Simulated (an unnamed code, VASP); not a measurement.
# SiC ((10,0) SiC nanotube) in two plane-wave programs, part 2 of 2

Wanted: the spread between two codes on one cell, functional and k mesh. Of the first pair: The structure shown is the start of the unnamed-code relaxation below; VASP solves that cell, so the two are compared at the walk's first step.

VASP 6.6.1 and the unnamed code.

So far: The structure; the unnamed code: relaxation, PBE; VASP: single point, PBE, start cell, pair 1.

**4. Differences**

Known differences besides the potentials themselves: the cutoff is 420 eV in the unnamed code and 520 eV in VASP (PREC = Accurate, projectors in real space). Total energies have different zeros and are not compared.

Forces on 10 of the 40 atoms, those with the largest forces and the largest differences (eV/Å; atoms numbered as in POSCAR):

| atom | unnamed code x, y, z | VASP x, y, z |
| --- | --- | --- |
| C22 | -0.406, 0.295, -0.153 | -0.416, 0.290, -0.145 |
| C24 | -0.155, 0.477, -0.153 | -0.160, 0.475, -0.165 |
| C25 | -0.155, -0.477, -0.153 | -0.160, -0.475, -0.165 |
| C26 | 0.155, 0.477, -0.153 | 0.160, 0.475, -0.165 |
| C27 | 0.155, -0.477, -0.153 | 0.160, -0.475, -0.165 |
| C28 | 0.406, 0.295, -0.153 | 0.416, 0.290, -0.145 |
| C29 | 0.406, -0.295, -0.153 | 0.416, -0.290, -0.145 |
| C31 | -0.477, 0.155, -0.153 | -0.475, 0.160, -0.165 |
| C32 | -0.477, -0.155, -0.153 | -0.475, -0.160, -0.165 |
| C40 | 0.477, -0.155, -0.153 | 0.475, -0.160, -0.165 |

The forces differ by 5.3 meV/Å r.m.s., which is 1.9 % of the r.m.s. force of 0.278 eV/Å (both taken over all components).

**5. The unnamed code: relaxation, PBE**

This run makes the geometry at which the two programs are then compared. The cell compared in this pair holds 1487.27 Å³, against 1492.08 Å³ for the pair before.

The structure compared here is the end of the unnamed-code relaxation.

This is the run of step 2 again, met here at its other cell.

**6. VASP: single point, PBE, cell relaxed in part, pair 2**

The same cell, functional, mesh and smearing now go to VASP, with its own data sets.

INCAR

```
SYSTEM = SiC
PREC = Accurate
ENCUT = 600
EDIFF = 1E-06
NELM = 120
ISMEAR = -1
SIGMA = 0.05
LREAL = Auto
ALGO = Normal
GGA = PE
NBANDS = 108
LORBIT = 11
LWAVE = .FALSE.
LCHARG = .FALSE.
ISIF = 2
LASPH = .TRUE.
GGA_COMPAT = .FALSE.
EFERMI = MIDGAP
KPAR = 4
```

POSCAR

```
SiC
1.0
   16.6690000000      0.0000000000      0.0000000000
    0.0000000000     16.6690000000      0.0000000000
    0.0000000000      0.0000000000      5.3526804092
Si C
20 20
Direct
    0.2049934240      0.5000000000      0.9998195568
    0.2613359209      0.6733988051      0.9998185227
    0.2613359209      0.3266011949      0.9998185227
    0.4088384007      0.7805687855      0.9998199513
    0.5911615993      0.7805687855      0.9998199513
    0.5911615993      0.2194312145      0.9998199513
    0.7386640791      0.6733988051      0.9998185227
    0.7386640791      0.3266011949      0.9998185227
    0.7950065760      0.5000000000      0.9998195568
    0.2194312145      0.5911615993      0.4998199513
    0.2194312145      0.4088384007      0.4998199513
    0.3266011949      0.7386640791      0.4998185227
    0.3266011949      0.2613359209      0.4998185227
    0.5000000000      0.7950065760      0.4998195568
    0.5000000000      0.2049934240      0.4998195568
    0.6733988051      0.7386640791      0.4998185227
    0.6733988051      0.2613359209      0.4998185227
    0.7805687855      0.5911615993      0.4998199513
    0.7805687855      0.4088384007      0.4998199513
    0.4088384007      0.2194312145      0.9998199513
    0.2000292171      0.5000000000      0.3335134870
    0.2573230823      0.6763145056      0.3335144164
    0.2573230823      0.3236854944      0.3335144164
    0.4073045689      0.7852888429      0.3335139202
    0.4073045689      0.2147111571      0.3335139202
    0.5926954311      0.7852888429      0.3335139202
    0.5926954311      0.2147111571      0.3335139202
    0.7426769177      0.6763145056      0.3335144164
    0.7426769177      0.3236854944      0.3335144164
    0.7999707829      0.5000000000      0.3335134870
    0.2147111571      0.5926954311      0.8335139202
    0.2147111571      0.4073045689      0.8335139202
    0.3236854944      0.7426769177      0.8335144164
    0.3236854944      0.2573230823      0.8335144164
    0.5000000000      0.7999707829      0.8335134870
    0.5000000000      0.2000292171      0.8335134870
    0.6763145056      0.7426769177      0.8335144164
    0.6763145056      0.2573230823      0.8335144164
    0.7852888429      0.5926954311      0.8335139202
    0.7852888429      0.4073045689      0.8335139202
```

KPOINTS

```
Automatic mesh
0
Gamma
1 1 15
0 0 0
```

Potentials, in the order of the species: Si and C (PBE family, release 64).

Command:

```sh
mpirun -np 4 vasp_std
```

Numbers of over 12 decimals in the logs are rounded to 6 here.

What it wrote:

```text
[... set-up lines as in an earlier step ...]
 entering main loop
       N       E                     dE             d eps       ncg     rms          rms(c)
DAV:   1     0.110574982731E+04    0.11057E+04   -0.62162E+04  1728   0.127E+03
DAV:   2    -0.115829118111E+03   -0.12216E+04   -0.11648E+04  2444   0.246E+02
DAV:   3    -0.322018106034E+03   -0.20619E+03   -0.20382E+03  2152   0.959E+01
DAV:   4    -0.334984371796E+03   -0.12966E+02   -0.12928E+02  2312   0.279E+01
[...]
DAV:  20    -0.278634069019E+03   -0.96433E-05   -0.14509E-06  1576   0.201E-03    0.896E-04
DAV:  21    -0.278634070214E+03   -0.11951E-05   -0.24160E-07  1412   0.119E-03    0.640E-04
DAV:  22    -0.278634070601E+03   -0.38749E-06   -0.13446E-07  1256   0.836E-04
   1 F= -.27863407E+03 E0= -.27863407E+03  d E =-.217108E-07
```

Parts of OUTCAR (step 6):

```text
  Total       -0.4084870     -0.4084870     -1.0534435      0.0000000      0.0000000      0.0000000
  in kB       -0.4400463     -0.4400463     -1.1348316      0.0000000      0.0000000      0.0000000
  external PRESSURE =      -0.6716414 kB  Pullay stress =       0.0000000 kB

 POSITION                                       TOTAL-FORCE (eV/Angst)
 -----------------------------------------------------------------------------------
      3.41704      8.33450      5.35171         0.003901      0.000000      0.016955
      4.35621     11.22488      5.35171         0.000385     -0.003618      0.015398
      4.35621      5.44412      5.35171         0.000385      0.003618      0.015398
      6.81493     13.01130      5.35172         0.001028     -0.001941      0.017435
      9.85407     13.01130      5.35172        -0.001028     -0.001941      0.017435
      9.85407      3.65770      5.35172        -0.001028      0.001941      0.017435
     12.31279     11.22488      5.35171        -0.000385     -0.003618      0.015398
     12.31279      5.44412      5.35171        -0.000385      0.003618      0.015398
     13.25196      8.33450      5.35171        -0.003901      0.000000      0.016955
      3.65770      9.85407      2.67538         0.001941     -0.001028      0.017435
      3.65770      6.81493      2.67538         0.001941      0.001028      0.017435
      5.44412     12.31279      2.67537         0.003618     -0.000385      0.015398
      5.44412      4.35621      2.67537         0.003618      0.000385      0.015398
      8.33450     13.25196      2.67537        -0.000000     -0.003901      0.016955
[...]
-----------------------------------------------------------------------------------
    total drift:                                0.000000     -0.000000     -0.003319

  FREE ENERGIE OF THE ION-ELECTRON SYSTEM (eV)
  ---------------------------------------------------
  free  energy   TOTEN  =      -278.6340706012 eV

  energy  without entropy=     -278.6340705795  energy(sigma->0) =     -278.63407059

[... 1 part as in an earlier step ...]

[... 2 further parts left out ...]
[key lines of the parts left out:]
E-fermi :  -0.4970
```

**7. Differences**

What differs besides the data sets and the points named for the pairs above, as far as they apply: the cutoff is 420 eV in the unnamed code and 600 eV in VASP (PREC = Accurate, projectors in real space); the unnamed code's pressure holds a Pulay correction, VASP's none. Total energies have different zeros and are not compared.

The two programs side by side:

| quantity | unnamed code | VASP | difference |
| --- | --- | --- | --- |
| pressure (GPa) | 0.00 | -0.07 | +0.07 |
| gap on the k mesh (eV) | 1.736 | 1.728 | +0.008 |

The largest component of a force difference here is 4 meV/Å. A gap on the mesh is an upper bound, since the band edges may lie between its points.

**8. What came out**

```
r.m.s. force difference (single point, PBE, start cell, pair 1)                   : 1.9 % of the r.m.s. force
difference in gap on the k mesh (single point, PBE, cell relaxed in part, pair 2) : 0.0085 eV
```

What this shows: The r.m.s. force difference is 1.9 % of the r.m.s. force (single point, PBE, start cell, pair 1), within the 3 % picked in this series as the mark of a large difference. How closely two codes agree says nothing of how well the functional describes the real material.

[Lines on the potential files, build, host, timing and source positions are cut from VASP's logs without a mark.]

[Logs are printed without paths, hosts, clocks, repeated set-up lines and the standing remarks that a program may print on its own settings, such as how far it seeks lower states.]

[Hosts, paths, dates, database ids (printed as entryN), source tags and the programs' standing remarks are cut or masked in the printed files.]

[VASP runs that did not converge can be left out without a line of their own.]
